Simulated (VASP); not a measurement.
A convergence study with VASP on AuAl₂ (fluorite): a few settings are varied, all else stays as given below, so the limit is that of these other settings. The cell's lengths are 1 % over those of the tabulated start and one atom is moved, so it is off equilibrium.

```yaml
crystal:
  lattice:
    - [0.00000, 3.03000, 3.03000]
    - [3.03000, 0.00000, 3.03000]
    - [3.03000, 3.03000, 0.00000]
  atoms:
    - { symbol: Al, position: [0.25000, 0.25000, 0.25000] }
    - { symbol: Al, position: [0.75000, 0.75000, 0.75000] }
    - { symbol: Au, position: [0.99000, 0.01000, 0.01000] }
```

Calculation: PBE GGA, VASP's PBE PAW potentials (set 64) (plane waves; VASP 6.6.1). The last row used: ADDGRID = .TRUE., 500 eV cut-off, 10×10×10 Γ-centred mesh, first-order Methfessel-Paxton smearing of 0.10 eV, potentials Al Au.

```csv
setting,E (eV/atom),pressure (GPa),largest force (eV/Å),plane waves
"ADDGRID = unset, ENCUT = 200, PREC = Low",-3.9665,-8.21,0.428,368
"ADDGRID = unset, ENCUT = 200, PREC = Normal",-3.9659,-8.20,0.431,368
"ADDGRID = .TRUE., ENCUT = 200, PREC = Normal",-3.9659,-8.20,0.431,368
"ADDGRID = .TRUE., ENCUT = 200, PREC = Accurate",-3.9649,-8.24,0.431,368
"ADDGRID = unset, ENCUT = 300, PREC = Low",[?],[?],[?],666
"ADDGRID = unset, ENCUT = 300, PREC = Normal",-4.0059,-0.15,0.451,666
"ADDGRID = .TRUE., ENCUT = 300, PREC = Normal",-4.0059,-0.15,0.451,666
"ADDGRID = .TRUE., ENCUT = 300, PREC = Accurate",[?],-0.15,0.451,666
"ADDGRID = unset, ENCUT = 400, PREC = Low",-4.0038,0.04,0.452,1031
"ADDGRID = unset, ENCUT = 400, PREC = Normal",-4.0037,0.04,0.449,1031
"ADDGRID = .TRUE., ENCUT = 400, PREC = Normal",-4.0037,0.04,0.449,1031
"ADDGRID = .TRUE., ENCUT = 400, PREC = Accurate",-4.0037,0.04,0.449,1031
"ADDGRID = unset, ENCUT = 500, PREC = Low",-4.0039,0.03,0.452,1428
"ADDGRID = unset, ENCUT = 500, PREC = Normal",-4.0038,0.03,0.449,1428
"ADDGRID = .TRUE., ENCUT = 500, PREC = Normal",-4.0038,0.03,0.449,1428
"ADDGRID = .TRUE., ENCUT = 500, PREC = Accurate",-4.0038,0.03,0.449,1428
```

### Question
Complete the blanks.

### Answer

- ADDGRID = unset, ENCUT = 300, PREC = Low, E (eV/atom): -4.0065
- ADDGRID = unset, ENCUT = 300, PREC = Low, pressure (GPa): -0.16
- ADDGRID = unset, ENCUT = 300, PREC = Low, largest force (eV/Å): 0.448
- ADDGRID = .TRUE., ENCUT = 300, PREC = Accurate, E (eV/atom): -4.0058

Left out are rungs that failed or repeat a setting and relaxations that didn't move; long series are thinned to 24 rows.

The compound is AuAl2 in the fluorite structure. The cell was not relaxed at this level, it is distorted from the ideal structure. The electron count is odd and the run is not spin-polarised, which forces a metal.
